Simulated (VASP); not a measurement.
Output of a VASP run:

File OSZICAR:
```
       N       E                     dE             d eps       ncg     rms          rms(c)
DAV:   1     0.100069064925E+03    0.10007E+03   -0.71010E+03  3627   0.141E+03
DAV:   2     0.928404401954E+00   -0.99141E+02   -0.97189E+02  3700   0.318E+02
DAV:   3    -0.343586994785E+01   -0.43643E+01   -0.43276E+01  4182   0.788E+01
DAV:   4    -0.353764653388E+01   -0.10178E+00   -0.10149E+00  4308   0.131E+01
DAV:   5    -0.354224441305E+01   -0.45979E-02   -0.45974E-02  4509   0.251E+00    0.542E-01
DAV:   6    -0.353270136331E+01    0.95430E-02   -0.15119E-02  4376   0.238E+00    0.268E-01
DAV:   7    -0.353034627497E+01    0.23551E-02   -0.66023E-03  4273   0.150E+00    0.874E-02
DAV:   8    -0.353027069739E+01    0.75578E-04   -0.39405E-04  4323   0.379E-01    0.103E-02
DAV:   9    -0.353026616340E+01    0.45340E-05   -0.11068E-05  4744   0.635E-02    0.518E-03
DAV:  10    -0.353026455640E+01    0.16070E-05   -0.10818E-06  3934   0.133E-02    0.342E-04
DAV:  11    -0.353026456564E+01   -0.92366E-08   -0.37972E-08  2363   0.342E-03
   1 F= -.35302646E+01 E0= -.35297663E+01  d E =-.149470E-02
```

### OUTCAR
```
------------------------ aborting loop because EDIFF is reached ----------------------------------------
  FORCE on cell =-STRESS in cart. coord.  units (eV):
  Direction    XX          YY          ZZ          XY          YZ          ZX
  --------------------------------------------------------------------------------------
  Total        0.5373063      0.5373063      0.7456945      0.0000000      0.0000000      0.0000000
  in kB       28.8106576     28.8106576     39.9845438      0.0000000      0.0000000      0.0000000
  external PRESSURE =      32.5352863 kB  Pullay stress =       0.0000000 kB
  volume of cell :       29.88
      direct lattice vectors                 reciprocal lattice vectors
     0.000000000  2.438037427  2.513440646    -0.205082988  0.205082988  0.198930498
     2.438037427  0.000000000  2.513440646     0.205082988 -0.205082988  0.198930498
     2.438037427  2.438037427  0.000000000     0.205082988  0.205082988 -0.198930498
 POSITION                                       TOTAL-FORCE (eV/Angst)
 -----------------------------------------------------------------------------------
      0.00000      0.00000      0.00000         0.000000      0.000000      0.000000
 -----------------------------------------------------------------------------------
    total drift:                               -0.000000     -0.000000     -0.000000
  FREE ENERGIE OF THE ION-ELECTRON SYSTEM (eV)
  ---------------------------------------------------
  free  energy   TOTEN  =        -3.5302645656 eV

  energy  without entropy=       -3.5287698647  energy(sigma->0) =       -3.52976633
```
(Selected blocks of OUTCAR.)

**POSCAR**
```
Pb
1
    0.0000000000     2.4380374268     2.5134406462
    2.4380374268    -0.0000000000     2.5134406462
    2.4380374268     2.4380374268     0.0000000000
Pb
1
Direct
  1.0000000000   0.0000000000   1.0000000000
```

**Question.** Reconstruct the remaining input files.

**Answer.** This is not unique; one that fits is the input of the run itself, PBE GGA, plane waves, VASP's PBE PAW potentials (set 64).

**INCAR**
```
SYSTEM = Pb
PREC = Accurate
ENCUT = 480
EDIFF = 1E-7
NELM = 100
ALGO = Normal
LREAL = .FALSE.
LASPH = .TRUE.
ISMEAR = 1
SIGMA = 0.1
GGA = PE
LMAXMIX = 4
LWAVE = .FALSE.
LCHARG = .FALSE.
ISIF = 2
```

File KPOINTS:
```
Automatic mesh
0
Gamma
12 12 12
0 0 0
```

POTCAR, in this order: Pb_d (PBE.64 set). Program: vasp_std.

The compound is Pb in the fcc structure. This cell was strained or had an atom moved on purpose.
